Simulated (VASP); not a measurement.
# Na2ZrF6 in VASP: single point with r2SCAN

Aim: the single point of Na2ZrF6 with r2SCAN.

Everything below comes from runs of VASP 6.6.1. Logs are shortened: lines on timing, memory, paths and dates and some standing lists are left out, and cuts for length are marked.

## Step 1: The cell of the first run

The typed cell holds 9 atoms: a = 5.870 Å, b = 5.870 Å, c = 4.588 Å, α = 90.00°, β = 90.00°, γ = 60.00°.

## Step 2: Single point, r2SCAN

File POSCAR:

```
Na2ZrF6
1.0
    2.9347560000      5.0831440000      0.0000000000
   -2.9347560000      5.0831440000      0.0000000000
    0.0000000000      0.0000000000      4.5875590000
Zr F Na
1 6 2
Direct
    0.0000000000      0.0000000000      0.0000000000
    0.1600000000      0.6800000000      0.1980000000
    0.1600000000      0.1600000000      0.1980000000
    0.6800000000      0.1600000000      0.1980000000
    0.8400000000      0.3200000000      0.8020000000
    0.3200000000      0.8400000000      0.8020000000
    0.8400000000      0.8400000000      0.8020000000
    0.3333000000      0.3334000000      0.6920000000
    0.6667000000      0.6666000000      0.3080000000
```

File INCAR.step1:

```
ALGO     = Normal         # electronic algorithm
EDIFF    = 1E-5           # SCF threshold, eV
ENCUT    = 660            # plane-wave cutoff, eV
GGA      = PE             # functional
GGA_COMPAT= False        
ISMEAR   = 1              # smearing method
LASPH    = True           # aspherical terms in the spheres
LCHARG   = False          # write CHGCAR
LREAL    = False          # projectors in reciprocal space
LWAVE    = True           # write WAVECAR
NBANDS   = 44             # bands
NELM     = 120            # most SCF steps
PREC     = Accurate       # precision mode
SIGMA    = 0.0563         # smearing width, eV
```

File INCAR.step2:

```
ALGO     = Normal         # electronic algorithm
EDIFF    = 1E-6           # SCF threshold, eV
ENCUT    = 660            # plane-wave cutoff, eV
GGA_COMPAT= False        
ISIF     = 2              # what is computed and relaxed
ISMEAR   = 1              # smearing method
ISTART   = 1            
LASPH    = True           # aspherical terms in the spheres
LCHARG   = False          # write CHGCAR
LMIXTAU  = True         
LREAL    = False          # projectors in reciprocal space
LWAVE    = False          # write WAVECAR
METAGGA  = R2SCAN         # meta-GGA
NBANDS   = 44             # bands
NELM     = 120            # most SCF steps
PREC     = Accurate       # precision mode
SIGMA    = 0.0563         # smearing width, eV
```

File KPOINTS:

```
k-points
0
Gamma
  5 5 6
```

Potentials or basis: VASP PAW PBE potentials, release 64 (Zr_sv, F, Na_pv).

Started as:

```
$ cat potpaw_PBE.64/Zr_sv/POTCAR potpaw_PBE.64/F/POTCAR potpaw_PBE.64/Na_pv/POTCAR > POTCAR
$ cp INCAR.step1 INCAR
$ mpirun -np 1 vasp_std > vasp.out
$ cp INCAR.step2 INCAR
$ mpirun -np 1 vasp_std > vasp.out
```

OUTCAR:

```text
EDIFF = 1E-6
   ENCUT = 660
   ISIF = 2
   ISMEAR = 1
   ISTART = 1
   LASPH = True
   LREAL = False
   METAGGA = R2SCAN
   NELM = 120
   PREC = Accurate

 ion  position               nearest neighbor table
   1  0.000  0.000  0.000-   3 1.86   7 1.86   4 1.86   5 1.86   6 1.86   2 1.86
   2  0.160  0.680  0.198-   1 1.86
   3  0.160  0.160  0.198-   1 1.86
   4  0.680  0.160  0.198-   1 1.86
   5  0.840  0.320  0.802-   1 1.86
   6  0.320  0.840  0.802-   1 1.86
   7  0.840  0.840  0.802-   1 1.86
   8  0.333  0.333  0.692-
   9  0.667  0.667  0.308-

  LATTYP: Found a hexagonal cell.
 ALAT       =     5.8695098351
 C/A-ratio  =     0.7815915006

  Lattice vectors:

 A1 = (   2.9347560000,  -5.0831440000,   0.0000000000)
 A2 = (   2.9347560000,   5.0831440000,   0.0000000000)
 A3 = (   0.0000000000,   0.0000000000,   4.5875590000)

Analysis of symmetry for initial positions (statically):
=====================================================================
 Subroutine PRICEL returns:
 Original cell was already a primitive cell.

 Routine SETGRP: Setting up the symmetry group for a
 hexagonal supercell.

 Subroutine GETGRP returns: Found  4 space group operations
 (whereof  4 operations were pure point group operations)
 out of a pool of 24 trial point group operations.

The static configuration has the point symmetry C_2h.

Analysis of symmetry for dynamics (positions and initial velocities):
=====================================================================
 Subroutine PRICEL returns:
 Original cell was already a primitive cell.

 Routine SETGRP: Setting up the symmetry group for a
 hexagonal supercell.

 Subroutine GETGRP returns: Found  4 space group operations
 (whereof  4 operations were pure point group operations)
 out of a pool of 24 trial point group operations.

The dynamic configuration has the point symmetry C_2h.

 Subroutine INISYM returns: Found  4 space group operations
 (whereof  4 operations are pure point group operations),
 and found     1 'primitive' translations

----------------------------------------------------------------------------------------

                                     Primitive cell

  volume of cell :     136.8725

  direct lattice vectors                    reciprocal lattice vectors
     2.934756000  5.083144000  0.000000000     0.170371915  0.098364319  0.000000000
    -2.934756000  5.083144000  0.000000000    -0.170371915  0.098364319  0.000000000
     0.000000000  0.000000000  4.587559000     0.000000000  0.000000000  0.217980848

  length of vectors
     5.869509835  5.869509835  4.587559000     0.196728566  0.196728566  0.217980848

  position of ions in fractional coordinates (direct lattice)
     0.000000000  0.000000000  0.000000000
     0.160000000  0.680000000  0.198000000
     0.160000000  0.160000000  0.198000000
     0.680000000  0.160000000  0.198000000
     0.840000000  0.320000000  0.802000000
     0.320000000  0.840000000  0.802000000
     0.840000000  0.840000000  0.802000000
     0.333300000  0.333400000  0.692000000
     0.666700000  0.666600000  0.308000000

  ion indices of the primitive-cell ions
   primitive index   ion index
                 1           1
                 2           2
                 3           3
                 4           4
                 5           5
                 6           6
                 7           7
                 8           8
                 9           9

----------------------------------------------------------------------------------------

 KPOINTS: k-points

Automatic generation of k-mesh.
 Grid dimensions read from file:
 generate k-points for:    5    5    6

 Generating k-lattice:

  Cartesian coordinates                     Fractional coordinates (reciprocal lattice)
     0.034074383  0.019672864  0.000000000     0.200000000  0.000000000  0.000000000
    -0.034074383  0.019672864  0.000000000     0.000000000  0.200000000  0.000000000
     0.000000000  0.000000000  0.036330141     0.000000000  0.000000000  0.166666667

  Length of vectors
     0.039345713  0.039345713  0.036330141

  Shift w.r.t. Gamma in fractional coordinates (k-lattice)
     0.000000000  0.000000000  0.000000000

 Subroutine IBZKPT returns following result:
 ===========================================

 Found     48 irreducible k-points:

 Following reciprocal coordinates:
            Coordinates               Weight
  0.000000  0.000000  0.000000      1.000000
  0.200000 -0.000000  0.000000      4.000000
 -0.000000  0.200000  0.000000      2.000000
  0.400000 -0.000000  0.000000      4.000000
 -0.000000  0.400000  0.000000      2.000000
  0.400000  0.200000  0.000000      2.000000
[... 16 lines left out ...]
 -0.200000  0.400000  0.166667      4.000000
  0.400000 -0.200000  0.166667      4.000000
 [... further k-points ...]
   k-points           NKPTS =     48   k-points in BZ     NKDIM =     48   number of bands    NBANDS=     44
   number of dos      NEDOS =    301   number of ions     NIONS =      9
   total plane-waves  NPLWV = 100000
   dimension x,y,z NGX =    50 NGY =   50 NGZ =   40
   dimension x,y,z NGXF=   100 NGYF=  100 NGZF=   80
   ions per type =               1   6   2
   NGX,Y,Z   is equivalent  to a cutoff of  14.16, 14.16, 14.50 a.u.
   NGXF,Y,Z  is equivalent  to a cutoff of  28.32, 28.32, 28.99 a.u.
 SYSTEM =  unknown system
   PREC   = accura    normal or accurate (medium, high low for compatibility)
   ISTART =      1    job   : 0-new  1-cont  2-samecut
   ICHARG =      0    charge: 1-file 2-atom 10-const
   ISPIN  =      1    spin polarized calculation?
   LNONCOLLINEAR =      F non collinear calculations
   LSORBIT =      F    spin-orbit coupling
   LASPH  =      T    aspherical Exc in radial PAW
   ENCUT  =  660.0 eV  48.51 Ry    6.96 a.u.  12.30 12.30  9.61*2*pi/ulx,y,z
   NELM   =    120;   NELMIN=  2; NELMDL=  0     # of ELM steps
   EDIFF  = 0.1E-05   stopping-criterion for ELM
   LREAL  =      F    real-space projection
   EDIFFG = 0.1E-04   stopping-criterion for IOM
   NSW    =      0    number of steps for IOM
   IBRION =     -1    ionic relax: 0-MD 1-quasi-New 2-CG
   NFREE  =      0    steps in history (QN), initial steepest desc. (CG)
   ISIF   =      2    stress and relaxation
   ISYM   =      2    0-nonsym 1-usesym 2-fastsym
   POTIM  = 0.5000    time-step for ionic-motion
   TEBEG  =    0.0;   TEEND  =   0.0 temperature during run
   PSTRESS=    0.0 pullay stress
   NELECT =      68.0000    total number of electrons
   NUPDOWN=      -1.0000    fix difference up-down
   EMIN   =  10.00;   EMAX   =-10.00  energy-range for DOS
   EFERMI =   0.00;   METHOD = LEGACY
   ISMEAR =     1;   SIGMA  =   0.06  broadening in eV -4-tet -1-fermi 0-gaus
   EFERMI_NEDOS =   21; number of points for ismear=-14 and -15
   IALGO  =     38    algorithm
   IMIX   =      4    mixing-type and parameters
     AMIX     =   0.40;   BMIX     =  1.00
     AMIX_MAG =   1.60;   BMIX_MAG =  1.00
  volume/ion in A,a.u.               =      15.21       102.63
  Fermi-wavevector in a.u.,A,eV,Ry     =   1.296599  2.450217 22.873703  1.681170
  Thomas-Fermi vector in A             =   2.428045
   LORBIT       =      0    0 simple, 1 ext, 2 COOP (PROOUT), +10 PAW based schemes
   METAGGA = R2SCAN    functional components
   LHFCALC =     F    Hartree Fock is set to
   AEXX    =    0.0000 exact exchange contribution
   IVDW    =     0    specifies the selected vdW correction
   LEPSILON=     F    determine dielectric tensor
   LRPA    =     F    only Hartree local field effects (RPA)
 non-spin polarized calculation
 Methfessel and Paxton  Order N= 1 SIGMA  =   0.06
  energy-cutoff  :      660.00
  volume of cell :      136.87
 maximum number of plane-waves:      5323
 NGX is ok and might be reduce to    50
   NGX = 25   NGY = 25   NGZ = 19

 number of electron      68.0000010 magnetization

 Free energy of the ion-electron system (eV)
  ---------------------------------------------------
  ext. energy  EPLUGINS =         0.00000000
  ---------------------------------------------------
  free energy    TOTEN  =       -77.20202641 eV

  energy without entropy =      -77.20660721  energy(sigma->0) =      -77.20355334

 E-fermi :  -2.6379     XC(G=0):  -8.8946

 val. band max:       -2.6484093364   @ k =   0.0000   0.0000   0.0000
 cond. band min:       4.3886609167   @ k =   0.0000   0.0000   0.0000
 fundamental gap:      7.0370702531
 Fermi energy:        -2.6379067464

 k-point     1 :       0.0000    0.0000    0.0000
  band No.  band energies     occupation
      1     -48.3740      2.00000
      2     -27.9402      2.00000
      3     -27.9401      2.00000
      4     -27.3150      2.00000
      5     -23.7705      2.00000
      6     -23.7704      2.00000
[... 36 lines left out ...]
     43      10.9175      0.00000
     44      11.2910      0.00000

 k-point     2 :       0.2000   -0.0000    0.0000
  band No.  band energies     occupation
      1     -48.3740      2.00000
      2     -27.9442      2.00000
      3     -27.9408      2.00000
      4     -27.3127      2.00000
      5     -23.7888      2.00000
      6     -23.7641      2.00000
[... 36 lines left out ...]
     43      11.4161      0.00000
     44      11.5569      0.00000

 k-point     3 :      -0.0000    0.2000    0.0000
  band No.  band energies     occupation
      1     -48.3740      2.00000
      2     -27.9443      2.00000
      3     -27.9407      2.00000
      4     -27.3127      2.00000
      5     -23.7887      2.00000
      6     -23.7643      2.00000
[... 976 lines left out ...]
     43      11.1241      0.00000
     44      11.9582      0.00000

 k-point    24 :       0.4000   -0.2000    0.1667
  band No.  band energies     occupation
      1     -48.3739      2.00000
      2     -27.9482      2.00000
      3     -27.9426      2.00000
      4     -27.3146      2.00000
      5     -23.8127      2.00000
      6     -23.7729      2.00000
[... 36 lines left out ...]
     43      11.1243      0.00000
     44      11.9582      0.00000

 [... further k-points ...]

------------------------ aborting loop because EDIFF is reached ----------------------------------------

  FORCE on cell =-STRESS in cart. coord.  units (eV):
  Direction    XX          YY          ZZ          XY          YZ          ZX
  --------------------------------------------------------------------------------------
  -------------------------------------------------------------------------------------
  Total       17.6118143     17.6118102     12.3748070      0.0000115     -0.0000716      0.0001241
  in kB      206.1572483    206.1572011    144.8548183      0.0001347     -0.0008383      0.0014523
  external PRESSURE =     185.7230892 kB  Pullay stress =       0.0000000 kB

 VOLUME and BASIS-vectors are now :
 -----------------------------------------------------------------------------
  energy-cutoff  :      660.00
  volume of cell :      136.87
      direct lattice vectors                 reciprocal lattice vectors
     2.934756000  5.083144000  0.000000000     0.170371915  0.098364319  0.000000000
    -2.934756000  5.083144000  0.000000000    -0.170371915  0.098364319  0.000000000
     0.000000000  0.000000000  4.587559000     0.000000000  0.000000000  0.217980848

 POSITION                                       TOTAL-FORCE (eV/Angst)
 -----------------------------------------------------------------------------------
      0.00000      0.00000      0.00000        -0.000000     -0.000000     -0.000000
     -1.52607      4.26984      0.90834         3.785653     -2.185647      3.371904
      0.00000      1.62661      0.90834        -0.000354      4.370865      3.371743
      1.52607      4.26984      0.90834        -3.785459     -2.185126      3.371743
      1.52607      5.89645      3.67922        -3.785653      2.185647     -3.371904
     -1.52607      5.89645      3.67922         3.785459      2.185126     -3.371743
      0.00000      8.53968      3.67922         0.000354     -4.370865     -3.371743
     -0.00029      3.38893      3.17459         0.000003     -0.000002      0.014993
      0.00029      6.77736      1.41297        -0.000003      0.000002     -0.014993
 -----------------------------------------------------------------------------------
    total drift:                                0.000000      0.000000     -0.000000

  FREE ENERGIE OF THE ION-ELECTRON SYSTEM (eV)
  ---------------------------------------------------
  free  energy   TOTEN  =       -77.2020264084 eV

  energy  without entropy=      -77.2066072070  energy(sigma->0) =      -77.20355334
```

Run time: 49 min. Hardware: 1 thread of Intel Xeon 8259CL, shared host; peak memory 0.57 GiB.

Results:

* Free energy: -77.2020 eV
* Pressure: 18.6 GPa
* Largest force: 5.521 eV/Å
* Band gap on the k mesh: 7.04 eV

Forces in eV/Å, atoms in the order of the input:
```
Zr   0.000  0.000  0.000
F    3.786 -2.186  3.372
F    0.000  4.371  3.372
F   -3.785 -2.185  3.372
F   -3.786  2.186 -3.372
F    3.785  2.185 -3.372
F    0.000 -4.371 -3.372
Na   0.000  0.000  0.015
Na   0.000  0.000 -0.015
```

Caveat: the stress differs along the axes, from 14 to 21 GPa; the PAW data sets were made with another functional, which shifts forces and pressure a little. A k mesh can miss the band edges.
